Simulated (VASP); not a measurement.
# Mn4Ni (Immm) in VASP: reference runs

How does Mn4Ni come out in PBE? The cell is run as given.

Program: VASP 6.6.1. These are calculated values, not measurements. Logs are shortened: lines on timing, memory, paths and dates and some standing lists are left out, and cuts for length are marked.

## (1) Starting point

Symmetry: Immm, No. 71, orthorhombic system. The conventional cell has a = 3.305 Å, b = 5.178 Å, c = 5.988 Å, α = 90.00°, β = 90.00°, γ = 90.00°. Mn (site symmetry m) has 4 Mn at 1.91 to 2.10 Å as nearest neighbours. Ni (site symmetry mmm) is surrounded by 12 Mn at 2.29 to 2.45 Å.

The cell was built by a generator and needn't be a form met in nature.

## (2) Single point, PBE, collinear spin, ferromagnetic start

INCAR

```
SYSTEM = Mn4Ni
  ALGO = Normal
  EDIFF = 1E-7
  ENCUT = 520
  GGA = PE
  ISIF = 2
  ISMEAR = -1
  ISPIN = 2
  LASPH = .True.
  LCHARG = .False.
  LMAXMIX = 4
  LORBIT = 11
  LREAL = .False.
  LWAVE = .False.
  MAGMOM = 4 4 4 4 1
  NBANDS = 43
  NELM = 150
  PREC = Accurate
  SIGMA = 0.05
```

KPOINTS

```
k-points
0
Gamma
  10 10 10
  0 0 0
```

POSCAR

```
Mn4Ni
1.0
   -1.6525893700      2.5891517700      2.9939248500
    1.6525893700     -2.5891517700      2.9939248500
    1.6525893700      2.5891517700     -2.9939248500
Mn Ni
4 1
Direct
    0.5437454600      0.3405476400      0.2031978100
    0.1373498300      0.3405476400      0.7968021900
    0.4562545400      0.6594523600      0.7968021900
    0.8626501700      0.6594523600      0.2031978100
    0.0000000000      0.0000000000      0.0000000000
```

Potentials or basis: VASP PAW PBE potentials, release 64 (Mn_pv, Ni).

The run is started by

```
> cat potpaw_PBE.64/Mn_pv/POTCAR potpaw_PBE.64/Ni/POTCAR > POTCAR
> mpirun -np 1 vasp_std > vasp.out
```

OUTCAR:

```text
SYSTEM = Mn4Ni
   EDIFF = 1E-7
   ENCUT = 520
   GGA = PE
   ISIF = 2
   ISMEAR = -1
   ISPIN = 2
   LASPH = .True.
   LORBIT = 11
   LREAL = .False.
   NELM = 150
   PREC = Accurate

 ion  position               nearest neighbor table
   1  0.544  0.341  0.203-   4 1.91   3 2.04   3 2.04   2 2.10   5 2.29   5 2.45   5 2.45   3 2.84
                             2 3.07
   2  0.137  0.341  0.797-   3 1.91   4 2.04   4 2.04   1 2.10   5 2.29   5 2.45   5 2.45   4 2.84
                             1 3.07
   3  0.456  0.659  0.797-   2 1.91   1 2.04   1 2.04   4 2.10   5 2.29   5 2.45   5 2.45   1 2.84
                             4 3.07
   4  0.863  0.659  0.203-   1 1.91   2 2.04   2 2.04   3 2.10   5 2.29   5 2.45   5 2.45   2 2.84
                             3 3.07
   5  0.000  0.000  0.000-   2 2.29   4 2.29   1 2.29   3 2.29   1 2.45   3 2.45   1 2.45   3 2.45
                             4 2.45   2 2.45   4 2.45   2 2.45

  LATTYP: Found a body centered orthorhombic cell.
 ALAT       =     3.3051787400
 B/A-ratio  =     1.5667242069
 C/A-ratio  =     1.8116568485

  Lattice vectors:

 A1 = (  -1.6525893700,   2.5891517700,   2.9939248500)
 A2 = (   1.6525893700,  -2.5891517700,   2.9939248500)
 A3 = (   1.6525893700,   2.5891517700,  -2.9939248500)

Analysis of symmetry for initial positions (statically):
=====================================================================
 Subroutine PRICEL returns:
 Original cell was already a primitive cell.

 Routine SETGRP: Setting up the symmetry group for a
 body centered orthorhombic supercell.

 Subroutine GETGRP returns: Found  8 space group operations
 (whereof  8 operations were pure point group operations)
 out of a pool of  8 trial point group operations.

The static configuration has the point symmetry D_2h.

Analysis of symmetry for dynamics (positions and initial velocities):
=====================================================================
 Subroutine PRICEL returns:
 Original cell was already a primitive cell.

 Routine SETGRP: Setting up the symmetry group for a
 body centered orthorhombic supercell.

 Subroutine GETGRP returns: Found  8 space group operations
 (whereof  8 operations were pure point group operations)
 out of a pool of  8 trial point group operations.

The dynamic configuration has the point symmetry D_2h.

Analysis of structural, dynamic, and magnetic symmetry:
=====================================================================
 Subroutine PRICEL returns:
 Original cell was already a primitive cell.

 Routine SETGRP: Setting up the symmetry group for a
[... 145 lines left out ...]
  volume of cell :       51.24
 maximum number of plane-waves:      1403
   NGX = 15   NGY = 15   NGZ = 15

 number of electron      61.9999986 magnetization       0.0000038

 number of electron      61.9999986 magnetization      -0.0000062

 Free energy of the ion-electron system (eV)
  ---------------------------------------------------
  ext. energy  EPLUGINS =         0.00000000
  ---------------------------------------------------
  free energy    TOTEN  =       -35.40265997 eV

  energy without entropy =      -35.36553798  energy(sigma->0) =      -35.38409898

 E-fermi :  11.0219     XC(G=0): -13.9179

 val. band max:       11.0199665300   @ k =   0.5000  -0.1000   0.1000
 cond. band min:      11.0220197455   @ k =   0.4000   0.0000   0.0000
 fundamental gap:      0.0020532155
 Fermi energy:        11.0219304053

 spin component 1

 k-point     1 :       0.0000    0.0000    0.0000
  band No.  band energies     occupation
      1     -38.2076      1.00000
      2     -37.6609      1.00000
      3     -37.6043      1.00000
      4     -37.4847      1.00000
      5     -37.3167      1.00000
      6     -37.2538      1.00000
[... 1093 lines left out ...]
     42      19.2261      0.00000
     43      20.2344      0.00000

 [... further k-points ...]

 spin component 2

 k-point     1 :       0.0000    0.0000    0.0000
  band No.  band energies     occupation
      1     -38.2076      1.00000
      2     -37.6609      1.00000
      3     -37.6043      1.00000
      4     -37.4847      1.00000
      5     -37.3167      1.00000
      6     -37.2538      1.00000
[... 1093 lines left out ...]
     42      19.2261      0.00000
     43      20.2344      0.00000

 [... further k-points ...]

------------------------ aborting loop because EDIFF is reached ----------------------------------------

  FORCE on cell =-STRESS in cart. coord.  units (eV):
  Direction    XX          YY          ZZ          XY          YZ          ZX
  --------------------------------------------------------------------------------------
  -------------------------------------------------------------------------------------
  Total       18.5157891     14.4061412     37.9516694      0.0000000      0.0000000      0.0000000
  in kB      578.9345349    450.4378745   1186.6376306      0.0000000      0.0000000      0.0000000
  external PRESSURE =     738.6700134 kB  Pullay stress =       0.0000000 kB

 VOLUME and BASIS-vectors are now :
 -----------------------------------------------------------------------------
  energy-cutoff  :      520.00
  volume of cell :       51.24
      direct lattice vectors                 reciprocal lattice vectors
    -1.652589370  2.589151770  2.993924850     0.000000000  0.193113438  0.167004860
     1.652589370 -2.589151770  2.993924850     0.302555498  0.000000000  0.167004860
     1.652589370  2.589151770 -2.993924850     0.302555498  0.193113438  0.000000000

 POSITION                                       TOTAL-FORCE (eV/Angst)
 -----------------------------------------------------------------------------------
     -0.00000      1.05222      2.03915         0.000000      1.643135     -1.718198
      1.65259      1.53693     -0.95478        -0.000000     -1.643135     -1.718198
      1.65259      1.53693      0.95478        -0.000000     -1.643135      1.718198
      0.00000      1.05222      3.94870         0.000000      1.643135      1.718198
      0.00000      0.00000      0.00000        -0.000000      0.000000      0.000000
 -----------------------------------------------------------------------------------
    total drift:                               -0.000000     -0.000000      0.000000

  FREE ENERGIE OF THE ION-ELECTRON SYSTEM (eV)
  ---------------------------------------------------
  free  energy   TOTEN  =       -35.4026599663 eV

  energy  without entropy=      -35.3655379848  energy(sigma->0) =      -35.38409898

 total charge

# of ion       s       p       d       tot
------------------------------------------
    1        0.526   6.448   5.573  12.546
    2        0.526   6.448   5.573  12.546
    3        0.526   6.448   5.573  12.546
    4        0.526   6.448   5.573  12.546
    5        0.635   0.717   8.451   9.803
--------------------------------------------------
tot          2.737  26.507  30.744  59.988

 magnetization (x)

# of ion       s       p       d       tot
------------------------------------------
    1       -0.000  -0.000  -0.000  -0.000
    2       -0.000  -0.000  -0.000  -0.000
    3       -0.000  -0.000  -0.000  -0.000
    4       -0.000  -0.000  -0.000  -0.000
    5       -0.000   0.000  -0.000  -0.000
--------------------------------------------------
tot         -0.000  -0.000  -0.000  -0.000
```

stdout:

```text
POSCAR found type information on POSCAR MnNi
 POSCAR found :  2 types and       5 ions
 scaLAPACK will be used
 LDA part: xc-table for (Slater+PW92), standard interpolation
 POSCAR, INCAR and KPOINTS ok, starting setup
 FFT: planning ... GRIDC
 FFT: planning ... GRID_SOFT
 FFT: planning ... GRID
 WAVECAR not read
 entering main loop
```

Wall time 7.6 min (1 thread of Intel Xeon 6975P-C (Granite Rapids), shared host); peak memory 0.59 GiB.

Results:

* Free energy: -35.4027 eV
* Pressure: 73.9 GPa
* Largest force: 2.377 eV/Å
* Band gap on the k mesh: none (metal or under the smearing width)
* Net moment: 0.00 μB per cell
* Valence electrons inside the program's atomic spheres: Mn 12.55; Ni 9.80

Forces in eV/Å, atoms in the order of the input:
```
Mn   0.000  1.643 -1.718
Mn   0.000 -1.643 -1.718
Mn   0.000 -1.643  1.718
Mn   0.000  1.643  1.718
Ni   0.000  0.000  0.000
```

Stress tensor (GPa, compression positive):
```
 57.89   0.00   0.00
  0.00  45.04   0.00
  0.00   0.00 118.66
```

Caveat: the starting moments collapsed, and a magnetic state may lie lower; the pressure on the cell as given is tens of GPa; forces of over 1 eV/Å show positions far from the minimum, so gaps and moduli don't describe the material at rest.
